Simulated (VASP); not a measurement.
**LaTe: single point with PBEsol**

Crystal: LaTe.

```xyz
2
Lattice="0.0000 3.1959 3.1959 3.1959 0.0000 3.1959 3.1959 3.1959 0.0000" Properties=species:S:1:pos:R:3 pbc="T T T"
La    0.0000    0.0000    0.0000
Te    3.1959    3.1959    3.1959
```

The cell was built by a generator and needn't be a form met in nature.

| Property | Result |
| --- | --- |
| Program | VASP 6.6.1 |
| Task | single point |
| Functional | PBEsol |
| Potentials or basis | VASP PAW PBE potentials, release 64 (La, Te) |
| Cutoff | 520 eV |
| k mesh | 20 × 20 × 20 |
| Occupations | fermi-dirac, width 0.05 eV |
| Spin | no spin polarisation |

| Quantity | Value |
| --- | --- |
| Pressure | -0.1 GPa |
| Band gap on the k mesh | none (metal or under the smearing width) |

Levels at points of the mesh, in eV from the Fermi level:
```csv
k point,band 7,band 8,band 9,band 10,band 11,band 12
"(0.00, 0.00, 0.00)",-2.27,-2.27,-0.04,-0.04,-0.04,0.66
"(0.50, 0.00, 0.00)",-3.93,-3.93,0.86,1.29,1.29,1.53
"(0.50, 0.50, 0.00)",-2.68,-2.68,-1.68,1.40,1.40,1.49
```

Run time: 7.1 min on 1 thread of Intel(R) Xeon(R) 6975P-C (Granite Rapids) (shared host), peak memory 0.49 GiB.

Caveat: the PAW data sets were made with another functional, which shifts forces and pressure a little. The run has no spin-orbit coupling, so splittings on La, Te are missing.
